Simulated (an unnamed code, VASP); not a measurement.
# Cross-check of HfO2 between VASP and the unnamed code

Wanted: the spread between two codes on one cell, functional and k mesh. The cell is taken from a series of runs on this material, whose earlier steps may have relaxed, scaled, displaced or heated it; both programs get it as it stands.

Method: plane waves, with VASP 6.6.1 beside it; PBE, in the unnamed code.

### 1. Starting point

The cell holds 3 atoms: 1 Hf and 2 O. Cell: a = 3.285 Å, b = 3.285 Å, c = 28.308 Å, α = 90.0°, β = 90.0°, γ = 120.0°. Vacuum lies along c.

### 2. The unnamed code: zone-centre phonons, PBE, pair 1

The unnamed code runs on its PAW soft_1 files.

Second derivatives magnify differences that forces hide, and they need a tight electronic threshold.

Contents of input.yaml:

```yaml
crystal:
  lattice:
    - [3.2849071112, 0.0, 0.0]
    - [-1.6424535556, 2.8448130074, 0.0]
    - [0.0, 0.0, 28.308]
  atoms:
    - { symbol: Hf, position: [0.0, 0.0, 0.3532570298] }
    - { symbol: O, position: [0.3333333333, 0.6666666667, 0.3869892922] }
    - { symbol: O, position: [0.6666666667, 0.3333333333, 0.3195247674] }
  periodic: [true, true, false]
kpoints:
  mp_grid: { grid: [9, 9, 1] }
hamiltonian:
  xc: pbe
  pseudopotentials: { kind: paw, paw: { folder: soft_1 } }
scf:
  occupations: { method: fixed }
output:
  eigenvalues: true
phonons:
  method: dfpt
```

The run is started by

```
$ dft run input.yaml --threads 4 --pin off --max-ram 16384MiB --backend cpu --events-out ev --progress --plain --runs-dir out
```

Numbers of over 12 decimals in the logs are rounded to 6 here.

Log:

```text
Warning: crystal.symmetry: narrowed to the stabiliser of the run's FFT grids — unitary ops 12 → 6. A phonons.method: dfpt run fills in the rows of the dynamical matrix that it does not solve by its symmetry operations, which is exact only for operations that map its FFT grids onto themselves: filled in by any other, the frequencies could depend on the order in which like atoms are typed, or, by more than the grids' own error, on where the crystal sits among the grids' points. Excluded: 6 operations. The run can therefore solve more perturbations, solve them on more k-points, or both, and cost more. [rest of the remark cut]
Engine: dft, aarch64-unknown-linux-gnu
Pseudopotentials: kind: paw
Pseudopotential: Hf, paw, valence charge 26, recommended cutoff 420 eV (normal), soft_1/Hf.paw
Pseudopotential: O, paw, valence charge 6, recommended cutoff 420 eV (normal), soft_1/O.paw
Functional definition: PBE
  parameter kappa = 0.804
  parameter beta = 0.066725
  exchange = pbe_x(kappa = kappa, mu = beta*pi^2/3)
  correlation = pbe_c(beta = beta)
Crystal: 3 atoms, lattice volume = 264.537 Å³
Basis set: ecut = 420 eV, 5255 PW (Γ), exchange–correlation on 48×48×384 points (8 copies of the dense FFT grid, shifted against one another)
Bands: 23, of which v1, the nominal top of the filled ones, is band 19 counted from 1 (18 counted from 0)
Symmetry: 12 space group operations
k-points: 25 of 81 (irreducible under 2 space group operations, time reversal used)
Non-local potential: Hf, projectors of the file, l = 0: 3, l = 1: 2, l = 2: 2, l = 3: 3
Non-local potential: O, projectors of the file, l = 0: 2, l = 1: 2, l = 2: 1
PAW form: soft (Blöchl's): semilocal exchange-correlation on the pseudo side does not see the compensation charge
PAW one-centre angular grid: Hf, 590 points (default); XC on 64 Gauss nodes
PAW one-centre angular grid: O, 110 points (default); XC on 64 Gauss nodes
Initial density: superposition of atomic densities (neutral atoms: chi_scale 0, normalization atom)
Initial wavefunctions: pseudopotential atomic-orbital guess
Functional: x = pbe(κ = 0.804, μ = 0.219515), c = pbe(β = 0.066725)
SCF iter   1: F=—  HF=-16866.015559 eV  |F-HF|=—  |Δ(HF+E_count)|=         —  Δρ=7.29e-2  dr2=1.52e1  ethr=3.10e-3  ⟨swp⟩=6.1  Hψ=2885  notcnv=0  defer=45
preconditioner: auto → none  [insulator: Δε(μ)=7.756 eV  Ē_g=17.942 eV  n_scr=16 (ndim 8)  ℏωp=13.7 eV  f_vac=0.810  ε∞_Penn≈1.6]
SCF iter   2: F=—  HF=-16863.739836 eV  |F-HF|=—  |Δ(HF+E_count)|=    2.28e0  Δρ=6.57e-2  dr2=8.37e0  ethr=3.10e-3  ⟨swp⟩=5.0  Hψ=2066  notcnv=0  defer=37
SCF iter   3: F=—  HF=-16861.870502 eV  |F-HF|=—  |Δ(HF+E_count)|=    1.87e0  Δρ=1.11e-2  dr2=2.86e-1  ethr=3.10e-3  ⟨swp⟩=4.6  Hψ=1835  notcnv=0  defer=47
SCF iter   4: F=—  HF=-16861.843927 eV  |F-HF|=—  |Δ(HF+E_count)|=   2.66e-2  Δρ=4.13e-3  dr2=4.54e-2  ethr=7.51e-4  ⟨swp⟩=3.8  Hψ=1371  notcnv=0  defer=49
SCF iter   5: F=—  HF=-16861.832691 eV  |F-HF|=—  |Δ(HF+E_count)|=   1.12e-2  Δρ=1.31e-3  dr2=6.38e-3  ethr=1.19e-4  ⟨swp⟩=3.0  Hψ=1309  notcnv=0  defer=49
SCF iter   6: F=—  HF=-16861.831033 eV  |F-HF|=—  |Δ(HF+E_count)|=   1.66e-3  Δρ=1.80e-4  dr2=8.32e-5  ethr=1.68e-5  ⟨swp⟩=3.4  Hψ=1300  notcnv=0  defer=49
SCF iter   7: F=—  HF=-16861.831019 eV  |F-HF|=—  |Δ(HF+E_count)|=   1.45e-5  Δρ=1.11e-4  dr2=2.82e-5  ethr=2.19e-7  ⟨swp⟩=4.0  Hψ=1565  notcnv=0  defer=49
SCF iter   8: F=—  HF=-16861.831033 eV  |F-HF|=—  |Δ(HF+E_count)|=   1.45e-5  Δρ=7.61e-5  dr2=2.30e-5  ethr=7.43e-8  ⟨swp⟩=2.8  Hψ=1185  notcnv=0  defer=48
SCF iter   9: F=—  HF=-16861.831033 eV  |F-HF|=—  |Δ(HF+E_count)|=   2.35e-7  Δρ=2.86e-5  dr2=3.12e-6  ethr=6.06e-8  ⟨swp⟩=3.3  Hψ=1159  notcnv=0  defer=47
SCF iter  10: F=—  HF=-16861.831021 eV  |F-HF|=—  |Δ(HF+E_count)|=   1.22e-5  Δρ=3.78e-6  dr2=5.29e-8  ethr=8.22e-9  ⟨swp⟩=2.8  Hψ=1182  notcnv=0  defer=49
SCF iter  11: F=—  HF=-16861.831021 eV  |F-HF|=—  |Δ(HF+E_count)|=   3.02e-8  Δρ=1.33e-6  dr2=5.74e-9  ethr=1.39e-10  ⟨swp⟩=3.8  Hψ=1421  notcnv=0  defer=47
SCF iter  12: F=-16861.831021 eV  HF=-16861.831021 eV  |F-HF|=7.64e-11  |Δ(HF+E_count)|=   1.68e-9  Δρ=7.71e-8  dr2=1.04e-11  ethr=1.00e-12  ⟨swp⟩=20.4  Hψ=7284  notcnv=0
SCF 1 converged in 12 iterations: F = -16861.831021 eV  dr2 = 1.04e-11
  greatest PAW one-centre occupation: 0.999 electrons in one spin orbital (limit 2), on the Hf atom at site 0 (counted from 0), in its partial waves of l = 0
DFPT response loops at Γ: preconditioner auto → none (the input reference at scf.mixing.eps_inf says where Resta's filter doesn't serve); β = 0.50; Broyden in place of MSR1
SCF converged after 12 iterations
Free energy (F): -16861.831021 eV
Harris-Foulkes:  -16861.831021 eV  (|F-HF|=7.64e-11)
Internal energy: -16861.831021 eV  (E = F + TS)
E sigma→0 (E₀):  -16861.831021 eV
Fermi energy:    -7.753349 eV
--- Per-component energies (eV) ---
  E_band       = -815.844372
  E_kinetic    = 739.198033
  E_local      = -94720.861612  (includes V_loc(G=0)·N_el)
  E_nonlocal   = 168.531087
  E_hartree    = 46791.283883
  E_xc         = -408.494138
  E_vxc        = -435.835990  (∫ρ·V_xc dr)
  E_paw        = -8024.991639  (= ΣΔE_a)
  E_vpaw       = -149.444696  (= ΣTr[D̂ρ^β])
  E_aug_tail   = 0.001555  (compensation charges beyond the density's cutoff)
  E_ewald      = 38593.501810
  E_smearing   = -0.000000  (= −TS)
  E_closure    = 0.000000  (closes the sum)
  Σ components = -16861.831021   (vs F -16861.831021, Δ=0.00e0)
--- Band table (eV; the first three rows and the last of 25) ---
  k-point 0: bands = [... 15 lower, -10.8537, -8.3228, -7.9676, -7.9676, -2.6964, -2.6964, -2.4624, -0.5684]
  k-point 1: bands = [... 15 lower, -10.7286, -8.4726, -8.1386, -8.1378, -2.7073, -2.4250, -2.1064, -0.4553]
  k-point 2: bands = [... 15 lower, -10.5059, -9.2192, -8.4844, -7.8654, -2.7626, -1.8124, -1.6437, -0.2046]
  k-point 24: bands = [... 15 lower, -10.1995, -9.1232, -8.9963, -7.8638, -2.4342, -1.9514, -1.2715, 1.0735]
--- Phonons (Γ-DFPT): 6 representative perturbations + reference, on 25 of 81 k-points (Σ response iterations 28) ---
  ASR residual: 2.680e-5 → 0.000e0 eV/Å²; symmetrization residual: 4.195e-6 eV/Å²
  The last average, over the group as it would stand without the narrowing to the FFT grids, took up to 9.252e-6 eV/Å² of the zone centre's force constants
  ASR residual per site (eV/Å²): 1.54e-5 2.68e-5 2.53e-5
  Γ frequencies (cm⁻¹): 0.00 0.00 0.00 240.04 240.04 498.63 498.63 511.64 528.42
  non-analytic LO–TO correction: not included (Born effective charges unavailable; polar crystals: no LO–TO splitting at Γ)
```

The job ended after 35 s (4 threads of Arm Neoverse V1, shared host; peak memory 0.95 GiB).

(Part 1 of 3 ends here.)

[Lines on the potential files, build, host, timing and source positions are cut from VASP's logs without a mark.]

[Logs are printed without paths, hosts, clocks, repeated set-up lines and the standing remarks that a program may print on its own settings, such as how far it seeks lower states.]

[Hosts, paths, dates, database ids (printed as entryN), source tags and the programs' standing remarks are cut or masked in the printed files.]

[VASP runs that did not converge can be left out without a line of their own.]
